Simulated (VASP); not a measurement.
A VASP calculation is set up with these files.

KPOINTS:
```
Automatic mesh
0
Gamma
12 12 6
0 0 0
```

INCAR:
```
SYSTEM = Zn
PREC = Accurate
ENCUT = 400
EDIFF = 1E-6
NELM = 100
ALGO = Normal
LREAL = .FALSE.
LASPH = .TRUE.
ISMEAR = 1
SIGMA = 0.1
LMAXMIX = 4
LWAVE = .FALSE.
LCHARG = .FALSE.
ISIF = 2
METAGGA = R2SCAN
LEPSILON = .TRUE.
```

**POSCAR**
```
Zn
1
    1.3566000000    -2.3497010000     0.0000000000
    1.3566000000     2.3497010000     0.0000000000
    0.0000000000     0.0000000000     5.0490000000
Zn
2
Direct
  0.3333330000   0.6666670000   0.2500000000
  0.6666670000   0.3333330000   0.7500000000
```

POTCAR, in this order: Zn (PBE.64 set). Program: vasp_std.

Output of the run:

File standard output:
```
 POSCAR found type information on POSCAR Zn
 POSCAR found :  1 types and       2 ions
 Reading from existing POTCAR
 Reading from existing POTCAR

 -----------------------------------------------------------------------------
|                                                                             |
|               ----> ADVICE to this user running VASP <----                  |
|                                                                             |
|     You enforced a specific xc type in the INCAR file but a different       |
|     type was found in the POTCAR file.                                      |
|     I HOPE YOU KNOW WHAT YOU ARE DOING!                                     |
|                                                                             |
 -----------------------------------------------------------------------------

 LDA part: xc-table for (None), standard interpolation
 POSCAR, INCAR and KPOINTS ok, starting setup
 WAVECAR not read
 entering main loop
       N       E                     dE             d eps       ncg     rms          rms(c)
DAV:   1     0.685221652356E+02    0.68522E+02   -0.11325E+04  2472   0.202E+03
DAV:   2    -0.182036109758E+02   -0.86726E+02   -0.85675E+02  2520   0.279E+02
DAV:   3    -0.207882546128E+02   -0.25846E+01   -0.25819E+01  3040   0.601E+01
DAV:   4    -0.207957128757E+02   -0.74583E-02   -0.74580E-02  2888   0.335E+00
DAV:   5    -0.207957249867E+02   -0.12111E-04   -0.12111E-04  2976   0.107E-01    0.356E+00
DAV:   6    -0.176857541161E+02    0.31100E+01   -0.23539E+00  2488   0.322E+01    0.380E+00
DAV:   7    -0.176671099601E+02    0.18644E-01   -0.11812E-01  3112   0.735E+00    0.225E+00
DAV:   8    -0.176928732445E+02   -0.25763E-01   -0.84615E-02  3104   0.503E+00    0.456E-01
DAV:   9    -0.176906698211E+02    0.22034E-02   -0.33538E-02  2816   0.387E+00    0.172E-01
DAV:  10    -0.176903362720E+02    0.33355E-03   -0.11784E-03  2816   0.579E-01    0.106E-01
DAV:  11    -0.176900677338E+02    0.26854E-03   -0.10245E-03  3144   0.660E-01    0.441E-03
DAV:  12    -0.176900661002E+02    0.16336E-05   -0.52210E-05  2928   0.985E-02    0.170E-02
DAV:  13    -0.176900730212E+02   -0.69211E-05   -0.33418E-05  2968   0.120E-01    0.226E-03
DAV:  14    -0.176900752204E+02   -0.21992E-05   -0.53795E-07  1800   0.114E-02    0.515E-04
DAV:  15    -0.176900738677E+02    0.13527E-05   -0.11911E-07  1400   0.276E-03    0.623E-04
DAV:  16    -0.176900738054E+02    0.62356E-07   -0.52191E-08  1320   0.457E-03
   1 F= -.17690074E+02 E0= -.17690238E+02  d E =0.492384E-03

 -----------------------------------------------------------------------------
|                                                                             |
|     EEEEEEE  RRRRRR   RRRRRR   OOOOOOO  RRRRRR      ###     ###     ###     |
|     E        R     R  R     R  O     O  R     R     ###     ###     ###     |
|     E        R     R  R     R  O     O  R     R     ###     ###     ###     |
|     EEEEE    RRRRRR   RRRRRR   O     O  RRRRRR       #       #       #      |
|     E        R   R    R   R    O     O  R   R                               |
|     E        R    R   R    R   O     O  R    R      ###     ###     ###     |
|     EEEEEEE  R     R  R     R  OOOOOOO  R     R     ###     ###     ###     |
|                                                                             |
|     You have switched on METAGGA and linear-response routines. This         |
|     combination is currently not supported. If you have selected            |
|     LEPSILON=.TRUE., you can try using LCALCEPS=.TRUE. instead. In all      |
|     other cases, VASP will stop. SOOO sorry...                              |
|                                                                             |
|       ---->  I REFUSE TO CONTINUE WITH THIS SICK JOB ... BYE!!! <----       |
|                                                                             |
 -----------------------------------------------------------------------------
```

Q: From input and log, find the fault in this run and mend it.

A: The cause: LEPSILON was set with a meta-GGA. VASP stops with an error: You have switched on METAGGA and linear-response routines. This combination is currently not supported. If you have selected LEPSILON=.TRUE., you can try using LCALCEPS=.TRUE. instead. In all other cases, VASP will stop. SOOO sorry... ----> I REFUSE TO CONTINUE WITH THIS SICK JOB ... BYE!!! <---- To mend it, remove LEPSILON: zinc is a metal, and a static dielectric constant from linear response or finite fields needs a band gap. For an insulator, one would use a GGA with LEPSILON, or finite fields (LCALCEPS) with the meta-GGA. The plain static run on this cell (PBE GGA, plane waves, VASP's PBE PAW potentials (set 64)) converges, and its OSZICAR ends with
```
   1 F= -.21799922E+01 E0= -.21802054E+01  d E =0.639610E-03
```

The compound is Zn in the hcp structure. The cell was not relaxed at this level.
